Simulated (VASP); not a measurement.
All values below come from LDA (Ceperley-Alder, Perdew-Zunger), VASP's LDA PAW potentials (set 64) (plane waves; VASP).

The input files of a VASP run:

INCAR:
```
# general
SYSTEM   =  GaN
PREC     =  Accurate
ENCUT    =  520   # plane-wave cut-off (eV)
LREAL    =  F
LASPH    =  T

# electronic loop
EDIFF    =  1E-6
NELM     =  100
ALGO     =  Normal   # blocked Davidson
LMAXMIX  =  4   # l cut-off of mixed one-centre charges

# smearing
ISMEAR   =  0   # Gaussian
SIGMA    =  0.05   # width (eV)

# ions
ISIF     =  2   # forces and stress, cell fixed

# output
LWAVE    =  T
LCHARG   =  F
LORBIT   =  11   # lm-projected
```

File POSCAR:
```
GaN
1
    3.2516676531     0.0000000000     0.0000000000
    0.0000000000     3.2516676531     0.0000000000
    0.0000000000     0.0000000000     4.3067269654
Ga N
2 2
Direct
  0.0000000000   0.0000000000   0.0000000000
  0.5000000000   0.5000000000   0.5000000000
  0.5000000000   0.0000000000   0.2500000000
  0.0000000000   0.5000000000   0.7500000000
```

File KPOINTS:
```
Automatic mesh
0
Gamma
7 7 5
0 0 0
```

**KPOINTS_OPT**
```
k-points along high-symmetry lines
15
Line-mode
Reciprocal
  0.000000   0.000000   0.000000 ! GAMMA
  0.500000   0.500000   0.000000 ! S

  0.000000   0.000000   0.000000 ! GAMMA
  0.000000   0.000000   0.500000 ! Z

  0.000000   0.000000   0.000000 ! GAMMA
  0.500000   0.000000   0.000000 ! X

  0.000000   0.000000   0.000000 ! GAMMA
  0.000000   0.500000   0.000000 ! Y

  0.000000   0.000000   0.000000 ! GAMMA
  0.500000   0.000000   0.500000 ! U

  0.000000   0.000000   0.000000 ! GAMMA
  0.000000   0.500000   0.500000 ! T

  0.500000   0.500000   0.000000 ! S
  0.500000   0.500000   0.500000 ! R

  0.000000   0.000000   0.500000 ! Z
  0.500000   0.500000   0.500000 ! R
```

POTCAR, in this order: Ga_d N (LDA.64 set). Program: vasp_std.

The run wrote:

File OUTCAR:
```
 ion  position               nearest neighbor table
   1  0.000  0.000  0.000-   3 1.95   4 1.95   4 1.95   3 1.95
   2  0.500  0.500  0.500-   3 1.95   4 1.95   3 1.95   4 1.95
   3  0.500  0.000  0.250-   1 1.95   2 1.95   2 1.95   1 1.95
   4  0.000  0.500  0.750-   1 1.95   2 1.95   1 1.95   2 1.95
  LATTYP: Found a simple tetragonal cell.
 ALAT       =     3.2516676531
 C/A-ratio  =     1.3244671427
 Subroutine PRICEL returns following result:
  LATTYP: Found a body centered tetragonal cell.
 ALAT       =     3.2516676531
 C/A-ratio  =     1.3244671427
 Subroutine GETGRP returns: Found  8 space group operations
The static configuration has the point symmetry D_2d.
The dynamic configuration has the point symmetry D_2d.
 Subroutine INISYM returns: Found  8 space group operations
 Subroutine IBZKPT returns following result:
 Found     30 irreducible k-points:

 Following reciprocal coordinates:
            Coordinates               Weight
  0.000000  0.000000  0.000000      1.000000
  0.142857  0.000000  0.000000      4.000000
  0.285714  0.000000  0.000000      4.000000
  0.428571  0.000000  0.000000      4.000000
...
```

### OSZICAR
```
       N       E                     dE             d eps       ncg     rms          rms(c)
DAV:   1     0.266343088394E+03    0.26634E+03   -0.18803E+04  1424   0.301E+03
DAV:   2     0.233046006226E+01   -0.26401E+03   -0.25534E+03  1438   0.519E+02
DAV:   3    -0.305736651763E+02   -0.32904E+02   -0.32262E+02  1506   0.150E+02
DAV:   4    -0.318386382098E+02   -0.12650E+01   -0.12618E+01  1790   0.310E+01
DAV:   5    -0.318620382270E+02   -0.23400E-01   -0.23393E-01  1492   0.371E+00    0.106E+01
DAV:   6    -0.278463175760E+02    0.40157E+01   -0.15302E+01  2404   0.585E+01    0.319E+00
DAV:   7    -0.278840231029E+02   -0.37706E-01   -0.14141E+00  1386   0.971E+00    0.255E+00
DAV:   8    -0.278486301202E+02    0.35393E-01   -0.34375E-01  2234   0.734E+00    0.106E+00
DAV:   9    -0.278238002749E+02    0.24830E-01   -0.11458E-01  2270   0.550E+00    0.327E-01
DAV:  10    -0.278249857888E+02   -0.11855E-02   -0.62212E-03  1674   0.868E-01    0.152E-01
DAV:  11    -0.278244185037E+02    0.56729E-03   -0.28514E-03  2132   0.100E+00    0.353E-02
DAV:  12    -0.278244495560E+02   -0.31052E-04   -0.31511E-04  1386   0.126E-01    0.411E-02
DAV:  13    -0.278244814541E+02   -0.31898E-04   -0.46111E-05  1986   0.793E-02    0.734E-02
DAV:  14    -0.278244421379E+02    0.39316E-04   -0.33375E-04  2266   0.236E-01    0.308E-02
DAV:  15    -0.278244468926E+02   -0.47546E-05   -0.22511E-05  1644   0.416E-02    0.354E-02
DAV:  16    -0.278244414386E+02    0.54540E-05   -0.48752E-06  1510   0.297E-02    0.233E-02
DAV:  17    -0.278244375965E+02    0.38420E-05   -0.10263E-05  1686   0.349E-02    0.593E-03
DAV:  18    -0.278244375261E+02    0.70427E-07   -0.30556E-06  1036   0.140E-02
   1 F= -.27824438E+02 E0= -.27824438E+02  d E =-.386286E-14
       N       E                     dE             ncg
       N       E                     dE             ncg
       N       E                     dE             ncg
       N       E                     dE             ncg
```

### OUTCAR
```
------------------------ aborting loop because EDIFF is reached ----------------------------------------
  FORCE on cell =-STRESS in cart. coord.  units (eV):
  Direction    XX          YY          ZZ          XY          YZ          ZX
  --------------------------------------------------------------------------------------
  Total       -2.0885846     -2.0885846      0.0255477      0.0000000     -0.0000000      0.0000000
  in kB      -73.4857292    -73.4857292      0.8988820      0.0000000     -0.0000000      0.0000000
  external PRESSURE =     -48.6908588 kB  Pullay stress =       0.0000000 kB
  volume of cell :       45.54
      direct lattice vectors                 reciprocal lattice vectors
     3.251667653  0.000000000  0.000000000     0.307534504  0.000000000  0.000000000
     0.000000000  3.251667653  0.000000000     0.000000000  0.307534504  0.000000000
     0.000000000  0.000000000  4.306726965     0.000000000  0.000000000  0.232194891
  FREE ENERGIE OF THE ION-ELECTRON SYSTEM (eV)
  ---------------------------------------------------
  free  energy   TOTEN  =       -27.8244375261 eV

  energy  without entropy=      -27.8244375261  energy(sigma->0) =      -27.82443753

 total charge

# of ion       s       p       d       tot
------------------------------------------
    1        0.799   0.912  10.177  11.888
    2        0.799   0.912  10.177  11.888
    3        1.210   2.486   0.000   3.696
    4        1.210   2.486   0.000   3.696
--------------------------------------------------
tot          4.018   6.795  20.355  31.168
```
(Selected blocks of OUTCAR.)

OUTCAR:
```
 val. band max:        5.2717825485   @ k =   0.0000   0.0000   0.0000

 cond. band min:       6.8605712012   @ k =   0.0000   0.0000   0.0000


 Fermi energy:         5.5173330239

 k-point     1 :       0.0000    0.0000    0.0000
  band No.  band energies     occupation
      1     -10.7512      2.00000
      2      -9.7338      2.00000
      3      -8.4953      2.00000
      4      -8.4953      2.00000
      5      -8.4304      2.00000
      6      -8.4228      2.00000
      7      -8.1766      2.00000
      8      -8.1766      2.00000
      9      -8.1589      2.00000
     10      -8.1519      2.00000
     11      -8.0584      2.00000
     12      -6.0416      2.00000
     13      -0.6444      2.00000
     14       2.0186      2.00000
     15       2.0186      2.00000
     16       4.9966      2.00000
     17       4.9966      2.00000
     18       5.2718      2.00000
     19       6.8606      0.00000
     20       8.0912      0.00000
     21      10.8850      0.00000
     22      15.1380      0.00000

 k-point     2 :       0.1429    0.0000    0.0000
  band No.  band energies     occupation
      1     -10.6045      2.00000
      2      -9.7307      2.00000
      3      -8.4795      2.00000
      4      -8.4417      2.00000
      5      -8.4075      2.00000
      6      -8.4010      2.00000
      7      -8.2034      2.00000
      8      -8.1935      2.00000
      9      -8.1636      2.00000
     10      -8.1529      2.00000
     11      -8.0736      2.00000
     12      -5.9896      2.00000
     13      -0.5852      2.00000
     14       1.3444      2.00000
     15       2.2049      2.00000
     16       3.7800      2.00000
     17       4.9141      2.00000
     18       4.9174      2.00000
     19       7.8900      0.00000
     20       8.7659      0.00000
     21      11.5431      0.00000
     22      14.7215      0.00000

 k-point     3 :       0.2857    0.0000    0.0000
  band No.  band energies     occupation
      1     -10.2589      2.00000
...
```

The compound is GaN in the zinc blende structure, a metastable form; wurtzite is the usual one. This cell is a film held at an in-plane strain of +3 % and +3 %.
